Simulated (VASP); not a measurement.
VASP runs on Cu (space group Fm-3m) share one base input (PBE GGA, plane waves, VASP's PBE PAW potentials (set 64)) and change the settings named in each case.

INCAR:
```
# general
SYSTEM  = Cu
PREC    = Accurate
ENCUT   = 300
LREAL   = F
LASPH   = T   # aspherical one-centre terms

# electronic loop
EDIFF   = 1E-6   # SCF stop (eV)
NELM    = 100
ALGO    = Normal
LMAXMIX = 4

# smearing
ISMEAR  = -1
SIGMA   = 0.1   # width (eV)

# functional
GGA     = PE

# ions
ISIF    = 2   # forces and stress, cell fixed

# output
LWAVE   = F
LCHARG  = F
```

**KPOINTS**
```
Automatic mesh
0
Gamma
  16 16 16
```

### POSCAR
```
Cu
1
    0.0000000000     1.7887150000     1.7887150000
    1.7887150000     0.0000000000     1.7887150000
    1.7887150000     1.7887150000     0.0000000000
Cu
1
Direct
  0.0000000000   0.0000000000   0.0000000000
```

POTCAR, in this order: Cu (PBE.64 set). Program: vasp_std.

**Question.** The input is changed, and against the base run the energy per atom (σ→0) rises by 0.001 eV/atom; the pressure decreases by 0.12 GPa. Which change was made?
A. KPOINTS 2×2×2 Γ-centred mesh
B. KPOINTS 11×11×11 Γ-centred mesh
C. KPOINTS 17×17×17 Γ-centred mesh
D. KPOINTS 6×6×6 Γ-centred mesh

**Answer.** C, KPOINTS 17×17×17 Γ-centred mesh

At this cut-off the stress carries a Pulay error, which pulls relaxed volumes low.

The structure comes from a computed database's Cu entry; how it stands against other phases isn't given here. The cell was not relaxed at this level, and it may have been scaled.
